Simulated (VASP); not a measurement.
OSZICAR of a VASP run on V3Si (A15):

File OSZICAR:
```
       N       E                     dE             d eps       ncg     rms          rms(c)
DAV:   1     0.133324870864E+04    0.13332E+04   -0.49025E+04  2080   0.186E+03
DAV:   2     0.577945004757E+01   -0.13275E+04   -0.13090E+04  2040   0.640E+02
DAV:   3    -0.808897005553E+02   -0.86669E+02   -0.84595E+02  2639   0.171E+02
DAV:   4    -0.835567859032E+02   -0.26671E+01   -0.26414E+01  2600   0.286E+01
DAV:   5    -0.836023954999E+02   -0.45610E-01   -0.45484E-01  2496   0.373E+00    0.571E+01
DAV:   6    -0.738006222284E+02    0.98018E+01   -0.75492E+01  2319   0.526E+01    0.735E+00
DAV:   7    -0.734642409281E+02    0.33638E+00   -0.31079E+00  2405   0.110E+01    0.694E+00
DAV:   8    -0.733688828351E+02    0.95358E-01   -0.38536E-01  2418   0.229E+00    0.676E-01
DAV:   9    -0.733648328781E+02    0.40500E-02   -0.19639E-02  2600   0.639E-01    0.492E-01
DAV:  10    -0.733638925620E+02    0.94032E-03   -0.31023E-03  2573   0.363E-01    0.139E-01
DAV:  11    -0.733639089086E+02   -0.16347E-04   -0.11684E-04  2568   0.735E-02    0.484E-02
DAV:  12    -0.733638995319E+02    0.93767E-05   -0.26645E-05  2408   0.303E-02    0.223E-02
DAV:  13    -0.733639005418E+02   -0.10100E-05   -0.91291E-06  1896   0.123E-02    0.442E-03
DAV:  14    -0.733639003201E+02    0.22172E-06   -0.17809E-07  1392   0.266E-03
   1 F= -.67222685E+02 E0= -.67220427E+02  d E =-.672227E+02
       N       E                     dE             d eps       ncg     rms          rms(c)
DAV:   1    -0.773557332294E+02   -0.39918E+01   -0.10148E+02  2061   0.858E+01    0.266E+01
DAV:   2    -0.731327055239E+02    0.42230E+01   -0.28078E+01  2137   0.361E+01    0.519E+00
DAV:   3    -0.730101279600E+02    0.12258E+00   -0.53563E-01  2214   0.459E+00    0.278E+00
DAV:   4    -0.729630737601E+02    0.47054E-01   -0.37643E-01  2158   0.209E+00    0.582E-01
DAV:   5    -0.729558421756E+02    0.72316E-02   -0.27809E-02  2366   0.747E-01    0.582E-01
DAV:   6    -0.729550915137E+02    0.75066E-03   -0.28461E-03  2329   0.313E-01    0.127E-01
DAV:   7    -0.729545946565E+02    0.49686E-03   -0.34991E-03  2375   0.169E-01    0.419E-02
DAV:   8    -0.729545943099E+02    0.34661E-06   -0.83930E-05  2325   0.463E-02    0.399E-02
DAV:   9    -0.729545874434E+02    0.68665E-05   -0.24753E-05  1858   0.210E-02    0.217E-02
DAV:  10    -0.729545874494E+02   -0.60045E-08   -0.15272E-06  1543   0.559E-03
   2 F= -.67156470E+02 E0= -.67154868E+02  d E =0.662151E-01
       N       E                     dE             d eps       ncg     rms          rms(c)
DAV:   1    -0.751291719719E+02   -0.21746E+01   -0.42785E+01  2104   0.572E+01    0.159E+01
DAV:   2    -0.733822382865E+02    0.17469E+01   -0.15093E+01  2117   0.245E+01    0.348E+00
DAV:   3    -0.732926167428E+02    0.89622E-01   -0.44916E-01  2112   0.381E+00    0.139E+00
DAV:   4    -0.732737658679E+02    0.18851E-01   -0.19594E-01  2199   0.142E+00    0.472E-01
DAV:   5    -0.732698823757E+02    0.38835E-02   -0.20065E-02  2412   0.708E-01    0.306E-01
DAV:   6    -0.732697278063E+02    0.15457E-03   -0.14818E-03  2595   0.240E-01    0.694E-02
DAV:   7    -0.732696237926E+02    0.10401E-03   -0.66440E-04  2374   0.799E-02    0.214E-02
DAV:   8    -0.732696286954E+02   -0.49028E-05   -0.18378E-05  1862   0.222E-02    0.893E-03
DAV:   9    -0.732696298842E+02   -0.11888E-05   -0.21700E-06  1758   0.688E-03    0.279E-03
DAV:  10    -0.732696298350E+02    0.49222E-07   -0.55362E-07  1210   0.399E-03
   3 F= -.67256361E+02 E0= -.67254444E+02  d E =-.336766E-01
```

Question: Which electronic solver shows in the log?

Answer: It is blocked Davidson (ALGO = Normal, or the opening steps of other solvers). The INCAR had ALGO = Normal.

Question: How was spin treated?

Answer: Without spin polarisation: there is no mag entry.

Question: Can the final energy be trusted as converged?

Answer: Self-consistency was reached. It stopped with EDIFF = 1E-6, NELM = 100, NSW = 40 and EDIFFG = -0.02 after 3 ionic steps (PBEsol GGA, plane waves, VASP's PBE PAW potentials (set 64)). Energy and stress use the plane-wave basis of the starting cell.

The compound is V3Si in the A15 structure. This run relaxes it under an external pressure of 10 GPa. Symmetry was kept, so distortions that lower it aren't found. The run is not spin-polarised, so no magnetic state was tried.
